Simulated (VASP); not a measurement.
# LiCu2P2 (P-4m2) in VASP: notebook

Runs on LiCu2P2. Level: PBE. Tasks: relaxation of cell and atoms, single point.

Everything below comes from runs of VASP 6.6.1. Logs are shortened: lines on timing, memory, paths and dates and some standing lists are left out, and cuts for length are marked.

**1. The cell of the first run**

The structure is tetragonal, space group P-4m2 (No. 115). The conventional cell has a = 3.889 Å, b = 3.889 Å, c = 5.806 Å, α = 90.00°, β = 90.00°, γ = 90.00°. Li (site symmetry -4m2) has 4 P at 2.55 Å and 2 Cu at 2.90 Å within 3.4 Å. Within 3.1 Å of Cu (site symmetry -4m2) lie 4 P at 2.31 Å and 4 Cu at 2.75 Å. Cu (site symmetry -4m2) has 4 P at 2.31 Å and 4 Cu at 2.75 Å and 2 Li at 2.90 Å within 3.1 Å. Within 3.1 Å of P (site symmetry 2mm) lie 4 Cu at 2.31 Å and 2 Li at 2.55 Å.

**2. Relaxation of cell and atoms, PBE**

The input, INCAR:

```
SYSTEM = LiCu2P2
ALGO     = Normal         ! electronic algorithm
EDIFF    = 1E-6           ! SCF threshold, eV
EDIFFG   = -0.01          ! ionic threshold
ENCUT    = 600            ! plane-wave cutoff, eV
GGA      = PE             ! functional
IBRION   = 2              ! ionic algorithm
ISIF     = 3              ! what is computed and relaxed
ISMEAR   = 0              ! smearing method
LASPH    = .TRUE.         ! aspherical terms in the spheres
LCHARG   = .FALSE.        ! write CHGCAR
LREAL    = .FALSE.        ! projectors in reciprocal space
LWAVE    = .FALSE.        ! write WAVECAR
NELM     = 100            ! most SCF steps
NSW      = 100            ! ionic steps
PREC     = Accurate       ! precision mode
SIGMA    = 0.1            ! smearing width, eV
```

The input, KPOINTS:

```
k-points
0
G
  10 10 8
  0 0 0
```

The input, POSCAR:

```
LiCu2P2
1.0
    3.8893692289      0.0000000000      0.0000000000
    0.0000000000      3.8893692289      0.0000000000
    0.0000000000      0.0000000000      5.8064843936
Li Cu P
1 2 2
Direct
    0.5000000000      0.5000000000      0.5000000000
    0.0000000000      0.0000000000      0.0000000000
    0.5000000000      0.5000000000      0.0000000000
    0.0000000000      0.5000000000      0.2160194933
    0.5000000000      0.0000000000      0.7839805067
```

Potentials or basis: VASP PAW PBE potentials, release 64 (Li_sv, Cu, P).

On the command line:

```
$ cat potpaw_PBE.64/Li_sv/POTCAR potpaw_PBE.64/Cu/POTCAR potpaw_PBE.64/P/POTCAR > POTCAR
$ mpirun -np 1 vasp_std > vasp.out
```

OUTCAR:

```text
SYSTEM = LiCu2P2
   EDIFF = 1E-6
   EDIFFG = -0.01
   ENCUT = 600
   GGA = PE
   IBRION = 2
   ISIF = 3
   ISMEAR = 0
   LASPH = .TRUE.
   LREAL = .FALSE.
   NELM = 100
   NSW = 100
   PREC = Accurate

 ion  position               nearest neighbor table
   1  0.500  0.500  0.500-   4 2.55   5 2.55   5 2.55   4 2.55
   2  0.000  0.000  0.000-   4 2.31   5 2.31   4 2.31   5 2.31   3 2.75   3 2.75   3 2.75   3 2.75

   3  0.500  0.500  0.000-   4 2.31   5 2.31   5 2.31   4 2.31   2 2.75   2 2.75   2 2.75   2 2.75

   4  0.000  0.500  0.216-   2 2.31   3 2.31   2 2.31   3 2.31   1 2.55   1 2.55
   5  0.500  0.000  0.784-   2 2.31   3 2.31   3 2.31   2 2.31   1 2.55   1 2.55

  LATTYP: Found a simple tetragonal cell.
 ALAT       =     3.8893692289
 C/A-ratio  =     1.4929115885

  Lattice vectors:

 A1 = (   3.8893692289,   0.0000000000,   0.0000000000)
 A2 = (   0.0000000000,   3.8893692289,   0.0000000000)
 A3 = (   0.0000000000,   0.0000000000,   5.8064843936)

Analysis of symmetry for initial positions (statically):
=====================================================================
 Subroutine PRICEL returns:
 Original cell was already a primitive cell.

 Routine SETGRP: Setting up the symmetry group for a
 simple tetragonal supercell.

 Subroutine GETGRP returns: Found  8 space group operations
 (whereof  8 operations were pure point group operations)
 out of a pool of 16 trial point group operations.

The static configuration has the point symmetry D_2d.

Analysis of symmetry for dynamics (positions and initial velocities):
=====================================================================
 Subroutine PRICEL returns:
 Original cell was already a primitive cell.

 Routine SETGRP: Setting up the symmetry group for a
 simple tetragonal supercell.

 Subroutine GETGRP returns: Found  8 space group operations
 (whereof  8 operations were pure point group operations)
 out of a pool of 16 trial point group operations.

The dynamic configuration has the point symmetry D_2d.

 Subroutine INISYM returns: Found  8 space group operations
 (whereof  8 operations are pure point group operations),
 and found     1 'primitive' translations

----------------------------------------------------------------------------------------

                                     Primitive cell

  volume of cell :      87.8358

  direct lattice vectors                    reciprocal lattice vectors
     3.889369229  0.000000000  0.000000000     0.257111100  0.000000000  0.000000000
     0.000000000  3.889369229  0.000000000     0.000000000  0.257111100  0.000000000
     0.000000000  0.000000000  5.806484394     0.000000000  0.000000000  0.172221250

  length of vectors
     3.889369229  3.889369229  5.806484394     0.257111100  0.257111100  0.172221250

  position of ions in fractional coordinates (direct lattice)
     0.500000000  0.500000000  0.500000000
     0.000000000  0.000000000  0.000000000
     0.500000000  0.500000000  0.000000000
     0.000000000  0.500000000  0.216019493
     0.500000000  0.000000000  0.783980507

  ion indices of the primitive-cell ions
   primitive index   ion index
                 1           1
                 2           2
                 3           3
                 4           4
                 5           5

----------------------------------------------------------------------------------------

 KPOINTS: k-points

Automatic generation of k-mesh.
 Grid dimensions read from file:
 generate k-points for:   10   10    8

 Generating k-lattice:

  Cartesian coordinates                     Fractional coordinates (reciprocal lattice)
     0.025711110  0.000000000  0.000000000     0.100000000  0.000000000  0.000000000
     0.000000000  0.025711110  0.000000000     0.000000000  0.100000000  0.000000000
     0.000000000  0.000000000  0.021527656     0.000000000  0.000000000  0.125000000

  Length of vectors
     0.025711110  0.025711110  0.021527656

  Shift w.r.t. Gamma in fractional coordinates (k-lattice)
     0.000000000  0.000000000  0.000000000

 Subroutine IBZKPT returns following result:
 ===========================================

 Found    105 irreducible k-points:

 Following reciprocal coordinates:
            Coordinates               Weight
  0.000000  0.000000  0.000000      1.000000
  0.100000  0.000000  0.000000      4.000000
  0.200000  0.000000  0.000000      4.000000
  0.300000  0.000000  0.000000      4.000000
  0.400000  0.000000  0.000000      4.000000
  0.500000  0.000000  0.000000      2.000000
[... 16 lines left out ...]
  0.100000  0.000000  0.125000      8.000000
  0.200000  0.000000  0.125000      8.000000
 [... further k-points ...]
   k-points           NKPTS =    105   k-points in BZ     NKDIM =    105   number of bands    NBANDS=     21
   number of dos      NEDOS =    301   number of ions     NIONS =      5
   total plane-waves  NPLWV =  49152
   dimension x,y,z NGX =    32 NGY =   32 NGZ =   48
[... 57 lines left out ...]

 Free energy of the ion-electron system (eV)
  ---------------------------------------------------
  ext. energy  EPLUGINS =         0.00000000
  ---------------------------------------------------
  free energy    TOTEN  =       -20.49778460 eV

  energy without entropy =      -20.47980162  energy(sigma->0) =      -20.48879311

------------------------ aborting loop because EDIFF is reached ----------------------------------------

  FORCE on cell =-STRESS in cart. coord.  units (eV):
  Direction    XX          YY          ZZ          XY          YZ          ZX
  --------------------------------------------------------------------------------------
  -------------------------------------------------------------------------------------
  Total        0.0495739      0.0495739     -0.0235131      0.0000000     -0.0000000      0.0000000
  in kB        0.9042565      0.9042565     -0.4288934      0.0000000     -0.0000000      0.0000000
  external PRESSURE =       0.4598732 kB  Pullay stress =       0.0000000 kB

 VOLUME and BASIS-vectors are now :
 -----------------------------------------------------------------------------
  energy-cutoff  :      600.00
  volume of cell :       87.84
      direct lattice vectors                 reciprocal lattice vectors
     3.889369229  0.000000000  0.000000000     0.257111100  0.000000000  0.000000000
     0.000000000  3.889369229  0.000000000     0.000000000  0.257111100  0.000000000
     0.000000000  0.000000000  5.806484394     0.000000000  0.000000000  0.172221250

 POSITION                                       TOTAL-FORCE (eV/Angst)
 -----------------------------------------------------------------------------------
      1.94468      1.94468      2.90324         0.000000     -0.000000      0.000000
      0.00000      0.00000      0.00000         0.000000     -0.000000      0.000000
      1.94468      1.94468      0.00000         0.000000      0.000000      0.000000
      0.00000      1.94468      1.25431         0.000000     -0.000000      0.026856
      1.94468      0.00000      4.55217         0.000000     -0.000000     -0.026856
 -----------------------------------------------------------------------------------
    total drift:                                0.000000     -0.000000     -0.000000

  FREE ENERGIE OF THE ION-ELECTRON SYSTEM (eV)
  ---------------------------------------------------
  free  energy   TOTEN  =       -20.4977846023 eV

  energy  without entropy=      -20.4798016196  energy(sigma->0) =      -20.48879311

--------------------------------------- Ionic step        2  -------------------------------------------

 number of electron      34.9999980 magnetization

 Free energy of the ion-electron system (eV)
  ---------------------------------------------------
  ext. energy  EPLUGINS =         0.00000000
  ---------------------------------------------------
  free energy    TOTEN  =       -20.49787828 eV

  energy without entropy =      -20.47986879  energy(sigma->0) =      -20.48887353

 E-fermi :   4.0293     XC(G=0):  -9.5035

 val. band max:        4.0265676728   @ k =   0.4000   0.0000   0.2500
 cond. band min:       4.0344300657   @ k =   0.3000   0.2000   0.2500
 fundamental gap:      0.0078623929
 Fermi energy:         4.0293461959

 k-point     1 :       0.0000    0.0000    0.0000
  band No.  band energies     occupation
      1     -41.7039      2.00000
      2      -7.7600      2.00000
      3      -5.9214      2.00000
      4      -0.9574      2.00000
      5      -0.4523      2.00000
      6      -0.3477      2.00000
[... 550 lines left out ...]
      5      -0.4649      2.00000
      6      -0.3584      2.00000
[... 13 lines left out ...]
     20       7.3775      0.00000
     21       8.5886      0.00000

 [... further k-points ...]

------------------------ aborting loop because EDIFF is reached ----------------------------------------

  FORCE on cell =-STRESS in cart. coord.  units (eV):
  Direction    XX          YY          ZZ          XY          YZ          ZX
  --------------------------------------------------------------------------------------
  -------------------------------------------------------------------------------------
  Total        0.0147605      0.0147605     -0.0360749      0.0000000      0.0000000      0.0000000
  in kB        0.2690437      0.2690437     -0.6575474      0.0000000      0.0000000      0.0000000
  external PRESSURE =      -0.0398200 kB  Pullay stress =       0.0000000 kB

 VOLUME and BASIS-vectors are now :
 -----------------------------------------------------------------------------
  energy-cutoff  :      600.00
  volume of cell :       87.90
      direct lattice vectors                 reciprocal lattice vectors
     3.891229572  0.000000000  0.000000000     0.256988179  0.000000000  0.000000000
     0.000000000  3.891229572  0.000000000     0.000000000  0.256988179  0.000000000
     0.000000000 -0.000000000  5.805167093     0.000000000  0.000000000  0.172260330

 POSITION                                       TOTAL-FORCE (eV/Angst)
 -----------------------------------------------------------------------------------
      1.94561      1.94561      2.90258        -0.000000      0.000000      0.000000
      0.00000      3.89123      0.00000        -0.000000      0.000000      0.000000
      1.94561      1.94561      0.00000        -0.000000     -0.000000      0.000000
      0.00000      1.94561      1.25532         0.000000     -0.000000      0.007197
      1.94561      3.89123      4.54984        -0.000000      0.000000     -0.007197
 -----------------------------------------------------------------------------------
    total drift:                                0.000000     -0.000000     -0.000000

  FREE ENERGIE OF THE ION-ELECTRON SYSTEM (eV)
  ---------------------------------------------------
  free  energy   TOTEN  =       -20.4978782784 eV

  energy  without entropy=      -20.4798687903  energy(sigma->0) =      -20.48887353

 reached required accuracy - stopping structural energy minimisation
```

Wall time 2.9 min (1 thread of Intel Xeon 6975P-C (Granite Rapids), shared host); peak memory 0.37 GiB.

What came out:

```yaml
Free_energy: -20.4979 eV
Relaxed_volume: 17.58 Å³/atom
Relaxed_cell: a = 3.891 Å, b = 3.891 Å, c = 5.805 Å, α = 90.00°, β = 90.00°, γ = 90.00°
Space_group_after_relaxing_to_0.1_Å: P-4m2 (No. 115)
Energy_gained_by_relaxing: 0.0 meV/atom
Ionic_steps: 2
Pressure_after_relaxing: 0.0 GPa
Largest_force_after_relaxing: 0.007 eV/Å
Band_gap_on_the_k_mesh: zero (an odd number of electrons rules out a gap without spin polarisation)
```

Forces on the atoms (eV/Å):
```
Li   0.000  0.000  0.000
Cu   0.000  0.000  0.000
Cu   0.000  0.000  0.000
P    0.000  0.000  0.007
P    0.000  0.000 -0.007
```

Stress tensor (GPa, compression positive):
```
 0.03  0.00  0.00
 0.00  0.03  0.00
 0.00  0.00 -0.07
```

Final structure:
```
Li Cu P
1.0
     3.89123    0.00000    0.00000
     0.00000    3.89123    0.00000
     0.00000    0.00000    5.80517
Li Cu P
1 2 2
Direct
  0.50000 0.50000 0.50000
  0.00000 0.00000 0.00000
  0.50000 0.50000 0.00000
  0.00000 0.50000 0.21624
  0.50000 0.00000 0.78376
```

Levels at points of the mesh, in eV from the Fermi level:
| k point | band 15 | band 16 | band 17 | band 18 | band 19 | band 20 |
| --- | --- | --- | --- | --- | --- | --- |
| (0.00, 0.00, 0.00) | -1.63 | -1.63 | 1.46 | 1.54 | 1.54 | 3.13 |
| (0.50, 0.00, 0.00) | -2.66 | -0.64 | -0.53 | 0.29 | 0.61 | 4.05 |
| (0.50, 0.50, 0.00) | -2.05 | -1.93 | -1.89 | -1.88 | -1.22 | 3.43 |
| (0.00, 0.00, 0.50) | -1.45 | -1.45 | 0.18 | 1.02 | 1.02 | 3.18 |
| (0.50, 0.00, 0.50) | -2.90 | 0.31 | 0.38 | 0.50 | 0.66 | 3.93 |
| (0.50, 0.50, 0.50) | -2.40 | -2.02 | -1.90 | -1.80 | -1.73 | 5.39 |

Caveat: the cutoff is under 1.25 times the usual one of these potentials, so pressure, stress and relaxed cells hold a basis-set (Pulay) error.

**3. Single point, PBE**

This run uses another cell than the first one, of 15.50 Å³/atom.

The input, INCAR:

```
  PREC = Accurate
  ENCUT = 520
  EDIFF = 1E-6
  ISMEAR = 0
  SIGMA = 0.1
  LREAL = F
  LASPH = T
  NELM = 100
  ALGO = Normal
  ISIF = 2
  LWAVE = F
  LCHARG = F
  GGA = PE
  NBANDS = 26
```

The input, KPOINTS:

```
Automatic mesh
0
Gamma
  4 4 4
```

The input, POSCAR:

```
LiCu2P2
1.0
    4.0448122000      0.0000000000      0.0000000000
    0.0000000000      4.0448122000      0.0000000000
    0.0000000000      0.0000000000      4.7373894600
Li Cu P
1 2 2
Direct
    0.5000000000      0.5000000000      0.5000000000
    0.0000000000      0.0000000000      0.0000000000
    0.5000000000      0.5000000000      0.0000000000
    0.0000000000      0.5000000000      0.2678046100
    0.5000000000      0.0000000000      0.7321953900
```

Potentials or basis: VASP PAW PBE potentials, release 64 (Li_sv, Cu, P).

On the command line:

```
$ cat potpaw_PBE.64/Li_sv/POTCAR potpaw_PBE.64/Cu/POTCAR potpaw_PBE.64/P/POTCAR > POTCAR
$ mpirun -np 1 vasp_std > vasp.out
```

It took 24 s on 1 thread of Intel Xeon 6975P-C (Granite Rapids), shared host; peak memory 0.19 GiB.

Results (log left out):

| Item | Value |
| --- | --- |
| Free energy | -19.7583 eV |
| Largest force | 1.227 eV/Å |
| Band gap on the k mesh | zero (an odd number of electrons rules out a gap without spin polarisation) |

Forces in eV/Å, atoms in the order of the input:
```
Li   0.000  0.000  0.000
Cu   0.000  0.000  0.000
Cu   0.000  0.000  0.000
P    0.000  0.000 -1.227
P    0.000  0.000  1.227
```

Levels at points of the mesh, in eV from the Fermi level:
```csv
k point,band 14,band 15,band 16,band 17,band 18,band 19,band 20,band 21
"(0.00, 0.00, 0.00)",-2.12,-2.12,-1.88,0.89,1.41,1.41,2.56,2.83
"(0.50, 0.00, 0.00)",-2.46,-2.31,-0.71,-0.71,-0.55,0.11,3.58,4.32
"(0.50, 0.50, 0.00)",-2.02,-2.01,-1.58,-1.58,-1.45,-0.43,3.62,3.62
"(0.00, 0.00, 0.50)",-1.86,-1.37,-1.37,0.07,0.07,0.51,2.75,4.56
"(0.50, 0.00, 0.50)",-2.84,-2.80,-0.14,0.40,0.75,0.90,3.49,3.67
"(0.50, 0.50, 0.50)",-2.65,-2.65,-2.25,-2.21,-1.89,-1.77,6.95,6.95
```

Caveat: the k points lie up to 0.39 Å⁻¹ apart, too coarse for converged energies and pressures of a metal; the cutoff is under 1.25 times the usual one of these potentials, so pressure, stress and relaxed cells hold a basis-set (Pulay) error; forces of over 1 eV/Å act on the atoms, so gaps and moduli don't describe the material at rest.

**4. Single point, PBE**

The input, INCAR:

```
SYSTEM = LiCu2P2
  PREC = Accurate
  ENCUT = 520
  EDIFF = 1E-7
  ISMEAR = 0
  SIGMA = 0.1
  LREAL = .False.
  LASPH = .True.
  NELM = 100
  ALGO = Normal
  ISIF = 2
  LWAVE = .False.
  LCHARG = .True.
  GGA = PE
  LELF = .True.
  LVHAR = .True.
  NBANDS = 26
```

The input, KPOINTS:

```
Automatic mesh
0
Gamma
  10 10 6
  0 0 0
```

The input, POSCAR:

```
LiCu2P2
1.0
    3.8893692289      0.0000000000      0.0000000000
    0.0000000000      3.8893692289      0.0000000000
    0.0000000000      0.0000000000      5.8064843936
Li Cu P
1 2 2
Direct
    0.5000000000      0.5000000000      0.5000000000
    0.0000000000      0.0000000000      0.0000000000
    0.5000000000      0.5000000000      0.0000000000
    0.0000000000      0.5000000000      0.2160194933
    0.5000000000      0.0000000000      0.7839805067
```

On the command line:

```
$ cat potpaw_PBE.64/Li_sv/POTCAR potpaw_PBE.64/Cu/POTCAR potpaw_PBE.64/P/POTCAR > POTCAR
$ mpirun -np 1 vasp_std > vasp.out
```

Wall time 1.9 min (1 thread of Intel Xeon 6975P-C (Granite Rapids), shared host); peak memory 0.31 GiB.

The run converged. Its results:

```yaml
Free_energy: -20.4965 eV
Largest_force: 0.024 eV/Å
Band_gap_on_the_k_mesh: zero (an odd number of electrons rules out a gap without spin polarisation)
```

Forces on the atoms (eV/Å):
```
Li   0.000  0.000  0.000
Cu   0.000  0.000  0.000
Cu   0.000  0.000  0.000
P    0.000  0.000  0.024
P    0.000  0.000 -0.024
```

Levels at points of the mesh, in eV from the Fermi level:
```tsv
k point	band 13	band 14	band 15	band 16	band 17	band 18	band 19	band 20	band 21	band 22
(0.00, 0.00, 0.00)	-2.39	-2.15	-1.63	-1.63	1.46	1.54	1.54	3.13	3.26	3.83
(0.50, 0.00, 0.00)	-3.33	-2.75	-2.67	-0.64	-0.53	0.29	0.61	4.05	4.68	6.60
(0.50, 0.50, 0.00)	-3.01	-2.05	-2.05	-1.93	-1.89	-1.88	-1.23	3.43	3.43	4.48
(0.00, 0.00, 0.50)	-2.39	-1.52	-1.46	-1.46	0.18	1.02	1.02	3.18	4.10	4.97
(0.50, 0.00, 0.50)	-3.30	-2.91	-2.90	0.31	0.38	0.50	0.66	3.93	4.01	5.47
(0.50, 0.50, 0.50)	-3.01	-2.40	-2.40	-2.03	-1.90	-1.81	-1.73	5.39	5.39	5.83
```

Caveat: the cutoff is under 1.25 times the usual one of these potentials, so pressure, stress and relaxed cells hold a basis-set (Pulay) error.

**5. Summary**

| task | cell | k mesh | cutoff (eV) | gap on the mesh (eV) | largest force (eV/Å) |
| --- | --- | --- | --- | --- | --- |
| relaxation of cell and atoms | relaxed from a = 3.889, b = 3.889, c = 5.806 Å, 5 atoms, atomic positions A | 10 × 10 × 8 | 600 | none | 0.01 |
| single point | a = 4.045, b = 4.045, c = 4.737 Å, 5 atoms, atomic positions B | 4 × 4 × 4 | 520 | none | 1.23 |
| single point | a = 3.889, b = 3.889, c = 5.806 Å, 5 atoms, atomic positions A | 10 × 10 × 6 | 520 | none | 0.02 |

Alike in all rows: level PBE; potentials or basis VASP PAW PBE potentials, release 64 (Li_sv, Cu, P); no spin polarisation; smearing gaussian 0.1 eV.

Caveats: some runs use coarse meshes; the cutoff is under 1.25 times the usual one of these potentials, so pressure, stress and relaxed cells hold a basis-set (Pulay) error; forces of over 1 eV/Å act on the atoms, so gaps and moduli don't describe the material at rest (at least some runs).

Absolute energies hang on the potentials; compare differences alone.
